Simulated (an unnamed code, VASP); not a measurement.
**YbOs: VASP beside the unnamed code**

Aim: how closely do two programs agree when they are given the same cell, functional and k mesh? The cell is invented: As first built, before any earlier steps moved the atoms (in the runner's words): it takes the YbPd structure with some of its atoms replaced by other elements, volume scaled by an estimate. It may not be a known or stable phase. The cell is taken from a series of VASP runs on this material, whose earlier steps may have relaxed, scaled or displaced it; both programs get it as it stands.

Method: plane waves, with VASP 6.6.1 beside it; band structure at PBE and single point at PBE, in the unnamed code.

### 1. The starting structure

Symmetry: Pm-3m, No. 221, cubic system. The conventional cell has a = 3.350 Å, b = 3.350 Å, c = 3.350 Å, α = 90.00°, β = 90.00°, γ = 90.00°. Nearest to Os lie 8 Yb at 2.90 Å. Yb has 8 Os at 2.90 Å nearest. As first built, before any earlier steps moved the atoms (in the runner's words): sites of the YbPd structure (space group 221) filled with other elements, volume scaled by an estimate. Farther neighbours are not listed.

As a file:

```cif
data_structure
_symmetry_space_group_name_H-M 'Pm-3m'
_symmetry_Int_Tables_number 221
_cell_length_a 3.3504
_cell_length_b 3.3504
_cell_length_c 3.3504
_cell_angle_alpha 90.000
_cell_angle_beta 90.000
_cell_angle_gamma 90.000
_cell_volume 37.61
loop_
_atom_site_label
_atom_site_type_symbol
_atom_site_symmetry_multiplicity
_atom_site_Wyckoff_symbol
_atom_site_fract_x
_atom_site_fract_y
_atom_site_fract_z
_atom_site_occupancy
Os1 Os 1 a 0.00000 0.00000 0.00000 1
Yb1 Yb 1 b 0.50000 0.50000 0.50000 1
```

### 2. The unnamed code: band structure, PBE

The unnamed code runs on its default PAW (the set named soft_2) files.

With cell and atoms fixed, the geometry can't cause a difference; cores, projectors, grids and the points listed under the comparison can.

Input file input.yaml:

```yaml
crystal:
  lattice:
    - [3.3504446278, 0.0, 0.0]
    - [0.0, 3.3504446278, 0.0]
    - [0.0, 0.0, 3.3504446278]
  atoms:
    - { symbol: Os, position: [0.0, 0.0, 0.0], spin: 1.0 }
    - { symbol: Yb, position: [0.5, 0.5, 0.5], spin: 1.0 }
hamiltonian:
  xc: pbe
  pseudopotentials: { kind: paw }
magnetization:
  spin_polarized: true
kpoints:
  mp_grid: { grid: [7, 7, 7] }
  band_path:
    path:
      - [0.0, 0.0, 0.0]
      - [0.0, 0.1, 0.0]
      - [0.0, 0.2, 0.0]
      - [0.0, 0.3, 0.0]
      - [0.0, 0.43333, 0.0]
      - [0.0, 0.5, 0.0]
      - [0.1, 0.5, 0.0]
      - [0.2, 0.5, 0.0]
      - [0.33333, 0.5, 0.0]
      - [0.43333, 0.5, 0.0]
      - [0.5, 0.5, 0.0]
      - [0.36667, 0.36667, 0.0]
      - [0.26667, 0.26667, 0.0]
      - [0.16667, 0.16667, 0.0]
      - [0.06667, 0.06667, 0.0]
      - [0.03333, 0.03333, 0.03333]
      - [0.13333, 0.13333, 0.13333]
      - [0.23333, 0.23333, 0.23333]
      - [0.33333, 0.33333, 0.33333]
      - [0.46667, 0.46667, 0.46667]
      - [0.46667, 0.5, 0.46667]
      - [0.36667, 0.5, 0.36667]
      - [0.23333, 0.5, 0.23333]
      - [0.13333, 0.5, 0.13333]
      - [0.03333, 0.5, 0.03333]
      - [0.5, 0.5, 0.03333]
      - [0.5, 0.5, 0.16667]
      - [0.5, 0.5, 0.26667]
      - [0.5, 0.5, 0.36667]
      - [0.5, 0.5, 0.5]
    npoints: 1
scf:
  occupations: { method: methfessel_paxton, width: 0.2 }
  n_extra_bands: 7
output:
  forces: true
  stress: true
  eigenvalues: true
  write_density: true
  write_potential: true
  elf: true
  volumetric_format: npy
```

Started as:

```bash
$ dft run input.yaml --threads 2 --pin off --max-ram 4608MiB --backend cpu --events-out ev --progress --plain --runs-dir out
```

Numbers of over 12 decimals in the logs are rounded to 6 here.

Log:

```text
Warning: where an SCF of this run starts from atoms to list the orders of its open shells, Yb (site 1, from 0) starts with 0.44 μB on its 4f shell and 0.44 μB on its 5d shell, in the place of the 1.00 μB that the deck gives it: its open shells can hold no more by Hund's first rule. To start from spheres of the given moment, type scf.initial_density.shell_occupations: []
scf.n_extra_bands = 7 over 20 filled bands (N_el = 40.0): the run solves 27 bands
Engine: dft, aarch64-unknown-linux-gnu
Pseudopotentials: kind: paw
Pseudopotential: Os, paw, valence charge 16, recommended cutoff 420 eV (normal), Os.paw
Pseudopotential: Yb, paw, valence charge 24, recommended cutoff 420 eV (normal), Yb.paw
Functional definition: PBE
  parameter kappa = 0.804
  parameter beta = 0.066725
  exchange = pbe_x(kappa = kappa, mu = beta*pi^2/3)
  correlation = pbe_c(beta = beta)
Crystal: 2 atoms, lattice volume = 37.610 Å³
Basis set: ecut = 420 eV, 739 PW (Γ), exchange–correlation on 48×48×48 points (8 copies of the dense FFT grid, shifted against one another)
Bands: 27, of which v1, the nominal top of the filled ones, is band 20 counted from 1 (19 counted from 0)
Symmetry: 48 space group operations
Space group: Pm-3m (ITA 221), of the structure as read, at distance tolerance 3.4e-5 Å
Magnetic group: BNS 221.92 (UNI 1594), of the structure as read, at distance tolerance 3.4e-5 Å
k-points: 20 of 343
Non-local potential: Os, projectors of the file, l = 0: 3, l = 1: 2, l = 2: 2, l = 3: 1
Non-local potential: Yb, projectors of the file, l = 0: 3, l = 1: 2, l = 2: 2, l = 3: 3
PAW form: soft (Blöchl's): semilocal exchange-correlation on the pseudo side does not see the compensation charge
PAW one-centre angular grid: Os, 590 points (default); XC on 64 Gauss nodes
PAW one-centre angular grid: Yb, 590 points (default); XC on 64 Gauss nodes
Initial density: superposition of atomic densities (chi_scale 0.1, normalization cell)
Starting moments: Σ|m| = 2 μB on 2 of 2 sites
Initial wavefunctions: pseudopotential atomic-orbital guess
Functional: x = pbe(κ = 0.804, μ = 0.219515), c = pbe(β = 0.066725)
iter 1 solved again at ethr=2.53e-3 eV; its pass at ethr=3.10e-3 eV (dr2=1.01e0 eV) is discarded
SCF iter   1: F=—  HF=-25178.600619 eV  |F-HF|=—  |Δ(HF+E_count)|=         —  Δρ=5.58e-2 (↑5.58e-2 ↓2.18e-2)  dr2=1.01e0  dr2_m=2.72e-1  M=0.695 μB ∫|m|=0.695 μB  β_m=0.30  ethr=2.53e-3  ⟨swp⟩=1.1  Hψ=6410  notcnv=0
Mixer restart at iter 1: flushing history
preconditioner: auto → Kerker (q_TF=auto, 2.756 Å⁻¹)  [metal: Δε(μ)=0.053 eV  Ē_g=10.704 eV  σ=0.200 eV  W_gap=0.15  n_scr=18 (ndim 8)  ℏωp=33.2 eV  f_vac=0.000  D(μ)=4.35/eV (n_scr^D=56)]
spin=Collinear: Kerker preconditioning applied to the charge; magnetization (m = ρ↑ − ρ↓) channel mixes plain (no charge-response kernel on spin).
SCF iter   2: F=—  HF=-25178.525565 eV  |F-HF|=—  |Δ(HF+E_count)|=   7.51e-2  Δρ=3.48e-2 (↑3.48e-2 ↓1.83e-2)  dr2=2.38e-1  dr2_m=1.71e-1  M=0.579 μB ∫|m|=0.579 μB  β_m=0.41  ethr=2.53e-3  ⟨swp⟩=3.2  Hψ=2224  notcnv=0
SCF iter   3: F=—  HF=-25178.633639 eV  |F-HF|=—  |Δ(HF+E_count)|=   1.08e-1  Δρ=2.44e-2 (↑2.44e-2 ↓1.47e-2)  dr2=3.01e-1  dr2_m=6.43e-2  M=0.420 μB ∫|m|=0.420 μB  β_m=0.48  ethr=5.94e-4  ⟨swp⟩=2.2  Hψ=1954  notcnv=0  defer=8
SCF iter   4: F=—  HF=-25178.850118 eV  |F-HF|=—  |Δ(HF+E_count)|=   2.16e-1  Δρ=9.90e-3 (↑8.89e-3 ↓9.90e-3)  dr2=2.01e-1  dr2_m=8.34e-3  M=0.243 μB ∫|m|=0.243 μB  β_m=0.74  ethr=5.94e-4  ⟨swp⟩=2.4  Hψ=1966  notcnv=0  defer=56
SCF iter   5: F=—  HF=-25178.825339 eV  |F-HF|=—  |Δ(HF+E_count)|=   2.48e-2  Δρ=4.32e-3 (↑3.14e-3 ↓4.32e-3)  dr2=1.47e-2  dr2_m=1.08e-3  M=0.109 μB ∫|m|=0.112 μB  β_m=0.87  ethr=5.02e-4  ⟨swp⟩=2.5  Hψ=2305  notcnv=0  defer=58
SCF iter   6: F=—  HF=-25178.844055 eV  |F-HF|=—  |Δ(HF+E_count)|=   1.87e-2  Δρ=4.03e-3 (↑2.11e-3 ↓4.03e-3)  dr2=3.48e-3  dr2_m=2.80e-3  M=0.064 μB ∫|m|=0.068 μB  β_m=0.94  ethr=3.68e-5  ⟨swp⟩=2.0  Hψ=2133  notcnv=0  defer=58
SCF iter   7: F=—  HF=-25178.847851 eV  |F-HF|=—  |Δ(HF+E_count)|=   3.80e-3  Δρ=3.17e-3 (↑1.75e-3 ↓3.17e-3)  dr2=1.36e-2  dr2_m=2.16e-4  M=0.012 μB ∫|m|=0.019 μB  β_m=0.97  ethr=8.70e-6  ⟨swp⟩=2.2  Hψ=1822  notcnv=0  defer=58
SCF iter   8: F=—  HF=-25178.848553 eV  |F-HF|=—  |Δ(HF+E_count)|=   7.03e-4  Δρ=6.35e-4 (↑1.49e-4 ↓6.35e-4)  dr2=9.25e-5  dr2_m=4.88e-5  M=0.019 μB ∫|m|=0.019 μB  β_m=0.98  ethr=8.70e-6  ⟨swp⟩=2.0  Hψ=1897  notcnv=0  defer=58
[...]
iteration 10: the input's own smearing fills from here on; a Gaussian of 0.2 eV has filled iterations ahead of it
[...]
SCF iter  22: F=-25178.799728 eV  HF=-25178.799728 eV  |F-HF|=1.80e-8  |Δ(HF+E_count)|=  9.60e-10  S|Δr|=    0.00e0  Δρ=3.01e-6 (↑2.44e-6 ↓3.01e-6)  dr2=1.18e-8  dr2_m=3.55e-11  M=-0.000 μB ∫|m|=0.000 μB  ethr=1.44e-11  ⟨swp⟩=6.0  Hψ=6539  notcnv=0
SCF 1 converged in 22 iterations: F = -25178.799728 eV  dr2 = 1.18e-8
  greatest PAW one-centre occupation: 1.000 electrons in one spin orbital (limit 2), on the Os atom at site 0 (counted from 0), in its partial waves of l = 0
Initial density: read from a saved state, or passed on in memory by an earlier SCF of this step, an earlier step, the calling program or the single point that the run made first
Starting moments: Σ|m| = 2 μB on 2 of 2 sites; this step starts from the density that it was given
Initial wavefunctions: those read from a saved state, or passed on in memory by an earlier step or the calling program
iter 1 solved again at ethr=3.74e-4 eV; its pass at ethr=3.10e-3 eV (dr2=1.50e-1 eV) is discarded
SCF iter   1: F=—  HF=-25178.889075 eV  |F-HF|=—  |Δ(HF+E_count)|=         —  Δρ=9.88e-3 (↑9.88e-3 ↓9.88e-3)  dr2=1.50e-1  dr2_m=7.81e-12  M=-0.000 μB ∫|m|=0.000 μB  β_m=0.30  ethr=3.74e-4  ⟨swp⟩=1.0  Hψ=4320  notcnv=0
preconditioner: auto → Kerker (q_TF=auto, 2.756 Å⁻¹)  [metal: Δε(μ)=0.012 eV  Ē_g=10.664 eV  σ=0.100 eV  W_gap=0.03  n_scr=18 (ndim 8)  ℏωp=33.2 eV  f_vac=0.000  D(μ)=5.40/eV (n_scr^D=80)]
spin=Collinear: Kerker preconditioning applied to the charge; magnetization (m = ρ↑ − ρ↓) channel mixes plain (no charge-response kernel on spin).
SCF iter   2: F=—  HF=-25178.969797 eV  |F-HF|=—  |Δ(HF+E_count)|=   8.07e-2  Δρ=2.69e-2 (↑2.69e-2 ↓2.69e-2)  dr2=1.06e0  dr2_m=8.15e-11  M=-0.000 μB ∫|m|=0.000 μB  β_m=0.19  ethr=3.74e-4  ⟨swp⟩=2.5  Hψ=1772  notcnv=0  recentre
SCF iter   3: F=—  HF=-25178.882841 eV  |F-HF|=—  |Δ(HF+E_count)|=   8.70e-2  Δρ=4.82e-4 (↑4.82e-4 ↓4.82e-4)  dr2=1.73e-4  dr2_m=1.45e-11  M=-0.000 μB ∫|m|=0.000 μB  β_m=0.37  ethr=3.74e-4  ⟨swp⟩=2.0  Hψ=1926  notcnv=0  defer=26
SCF iter   4: F=—  HF=-25178.882995 eV  |F-HF|=—  |Δ(HF+E_count)|=   1.54e-4  Δρ=2.81e-3 (↑2.81e-3 ↓2.81e-3)  dr2=1.24e-2  dr2_m=4.72e-12  M=-0.000 μB ∫|m|=0.000 μB  β_m=0.37  ethr=4.33e-7  ⟨swp⟩=3.0  Hψ=2090  notcnv=0  defer=26
SCF iter   5: F=—  HF=-25178.882374 eV  |F-HF|=—  |Δ(HF+E_count)|=   6.22e-4  Δρ=4.18e-4 (↑4.18e-4 ↓4.18e-4)  dr2=2.04e-4  dr2_m=2.06e-12  M=-0.000 μB ∫|m|=0.000 μB  β_m=0.69  ethr=4.33e-7  ⟨swp⟩=2.0  Hψ=1812  notcnv=0  defer=26
SCF iter   6: F=—  HF=-25178.882415 eV  |F-HF|=—  |Δ(HF+E_count)|=   4.11e-5  Δρ=6.90e-4 (↑6.90e-4 ↓6.90e-4)  dr2=6.73e-4  dr2_m=1.69e-12  M=-0.000 μB ∫|m|=0.000 μB  β_m=0.84  ethr=4.33e-7  ⟨swp⟩=1.0  Hψ=1038  notcnv=0  defer=26  recentre
SCF iter   7: F=—  HF=-25178.882416 eV  |F-HF|=—  |Δ(HF+E_count)|=   1.30e-6  Δρ=6.00e-4 (↑6.00e-4 ↓6.00e-4)  dr2=5.39e-4  dr2_m=6.81e-13  M=-0.000 μB ∫|m|=0.000 μB  β_m=0.60  ethr=4.33e-7  ⟨swp⟩=1.0  Hψ=1038  notcnv=0  defer=26
SCF iter   8: F=-25178.882385 eV  HF=-25178.882389 eV  |F-HF|=3.58e-6  |Δ(HF+E_count)|=   2.71e-5  Δρ=4.16e-5 (↑4.16e-5 ↓4.16e-5)  dr2=2.74e-6  dr2_m=5.32e-13  M=-0.000 μB ∫|m|=0.000 μB  ethr=2.50e-7  ⟨swp⟩=2.0  Hψ=2990  notcnv=0
SCF 2 converged in 8 iterations: F = -25178.882385 eV  dr2 = 2.74e-6
WARN: the starting moments were not kept: the SCF closed with an absolute magnetisation of 8.1e-6 μB, where they sum to 2 μB in size (2 sites). That is at most 0.1 of that sum. Measured as dr2_m measures the in/out step, that magnetisation stands 5.3e-11 eV from none, at or under the dr2_threshold of 1.0e-7 eV: it is no larger than a step whose dr2_m would equal this threshold. The system may hold no moment; this SCF [...]
this state was not tested for a lower state beside it, because cold or Methfessel-Paxton smearing, or corrected tetrahedra, fill the levels in a way that the test cannot read (fill_not_monotonic; see scf.lower_state_search)
NSCF: frozen V_eff on 30 k-points
SCF converged after 22 iterations
Magnetization: -0.0000 μB (20.0000 up, 20.0000 down)
Absolute magnetization: 0.0000 μB (∫|ρ↑−ρ↓|, with the PAW one-centre terms)
Spin contamination: 0.0000 ħ² per cell (⟨S²⟩ above its minimum at these occupations)
Per-site moments (μB) at R_I (Å): [(2.6633313467160613e-6, 1.196898), (-4.993780589702569e-6, 1.196898)]
Free energy (F): -25178.799728 eV
Harris-Foulkes:  -25178.799728 eV  (|F-HF|=1.80e-8)
Internal energy: -25178.823691 eV  (E = F + TS)
E sigma→0 (E₀):  -25178.805718 eV
Entropy (-TS):   0.023963 eV (11.982 meV/atom)
Fermi energy:    19.246999 eV
--- Per-component energies (eV) ---
  E_band       = 62.498667
  E_kinetic    = 935.356000
  E_local      = -6073.175042  (includes V_loc(G=0)·N_el)
  E_nonlocal   = 519.150524
  E_hartree    = 2622.738767
  E_xc         = -436.696884
  E_vxc        = -496.141058  (∫ρ·V_xc dr)
  E_paw        = -16349.910301  (= ΣΔE_a)
  E_vpaw       = -68.178659  (= ΣTr[D̂ρ^β])
  E_aug_tail   = -0.000075  (compensation charges beyond the density's cutoff)
  E_ewald      = -6396.286679
  E_smearing   = 0.023963  (= −TS)
  E_closure    = -0.000000  (closes the sum)
  Σ components = -25178.799728   (vs F -25178.799728, Δ=0.00e0)
--- Forces (eV/Å), atoms counted from 1 ---
  atom   1  Os    -0.00000000     0.00000000     0.00000000
  atom   2  Yb     0.00000000    -0.00000000    -0.00000000
  max |Σ_I F_I| component: 7.18e-29 eV/Å
--- Stress (GPa, compression-positive) ---
        0.230006       0.000000       0.000000
        0.000000       0.230006       0.000000
       -0.000000       0.000000       0.230006
  P = ⅓ Tr σ = 0.2300 GPa (2.300 kbar)
--- Band table (eV; the first three rows and the last of 40) ---
  k-point 0 ↑: bands = [... 16 lower, 18.7365, 18.7365, 18.8211, 18.8211, 18.8211, 23.8588, 23.8588, 28.1359, ... 3 higher]
  k-point 1 ↑: bands = [... 16 lower, 18.7123, 18.7125, 19.0129, 19.0129, 19.1234, 23.3411, 23.8812, 25.9500, ... 3 higher]
  k-point 2 ↑: bands = [... 16 lower, 18.7443, 18.7889, 19.1814, 19.1814, 19.5154, 22.2018, 22.8429, 24.2264, ... 3 higher]
  k-point 19 ↓: bands = [... 16 lower, 18.7319, 18.7560, 18.9261, 18.9839, 18.9839, 20.9319, 20.9319, 24.8689, ... 3 higher]
```

The job ended after 12 s (2 threads of Arm Neoverse N1, shared host; peak memory 0.38 GiB).

(Continued in part 2 of 2.)

[Lines on the potential files, build, host, timing and source positions are cut from VASP's logs without a mark.]

[Logs are printed without paths, hosts, clocks, repeated set-up lines and the standing remarks that a program may print on its own settings, such as how far it seeks lower states.]

[Hosts, paths, dates, database ids (printed as entryN), source tags and the programs' standing remarks are cut or masked in the printed files.]
